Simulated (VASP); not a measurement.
Consider the following.

```yaml
crystal:
  lattice:
    - [2.50806, 0.00000, 0.00000]
    - [-1.25403, 2.17204, 0.00000]
    - [0.00000, 0.00000, 19.12081]
  atoms:
    - { symbol: B, position: [0.66667, 0.33333, 0.41390] }
    - { symbol: B, position: [0.33333, 0.66667, 0.58610] }
    - { symbol: N, position: [0.33333, 0.66667, 0.41378] }
    - { symbol: N, position: [0.66667, 0.33333, 0.58622] }
```

All values below come from PBE GGA with D3 dispersion (Becke-Johnson damping), VASP's PBE PAW potentials (set 64) (plane waves; VASP 6.6.1). Settings: PREC = Normal, 500 eV cut-off, 12×12×1 Γ-centred mesh, Gaussian smearing of 0.050 eV, potentials B N.

Task: Estimate the energy per atom (σ→0), band gap (on the k-mesh) with the smallest direct gap where there is one.

Result: 
```
Property                                      Value
-----------------------------------  --------------
band gap (on the k-mesh)                    4.49 eV
smallest direct gap (on the k-mesh)         4.73 eV
energy per atom (σ→0)                -8.901 eV/atom
```

Total energies compare only between runs with the same potentials, cut-off and functional.

The cell is a sheet with vacuum, built from BN (hex).
